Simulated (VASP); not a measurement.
Calculation: PBEsol GGA, VASP's PBE PAW potentials (set 64) (plane waves; VASP). For the alloy's cell: Run with 520 eV cut-off, 5×5×9 Γ-centred mesh, tetrahedra with Blöchl corrections, potentials In_d N Al.

| end member | E (eV/atom) | V (Å³/atom) | gap (eV) |
|---|---|---|---|
| AlN (zinc blende) | -7.8057 | 10.49 | 3.18 |
| InN (zinc blende) | -5.7788 | 15.52 | 0.00 |

An ordered cell with a fraction 0.75 of the second end member relaxes to

```
CELL_PARAMETERS angstrom
     -0.00585     4.83347     4.83954
      4.83347    -0.00585     4.83954
      2.41381     2.41381     0.00000
ATOMIC_POSITIONS crystal
  In 0.99860 0.99860 0.00280
  In 0.99919 0.50154 0.99927
  In 0.50154 0.99919 0.99927
  N  0.12510 0.12510 0.24980
  N  0.15569 0.61505 0.22926
  N  0.61505 0.15569 0.22926
  N  0.60581 0.60581 0.28837
  Al 0.49901 0.49901 0.00197
```

Unless said otherwise, spin-orbit coupling is left out, though it shifts the bands of the heavy elements here.

Problem. Estimate the mixing energy, the deviation from a linear volume and the gap.

Solution. Its energy is -6.2230 eV/atom, so the mixing energy is 62 meV/atom. The volume of 14.13 Å³/atom lies -0.9 % from the linear mean. The cell is gapped, 0.17 eV.
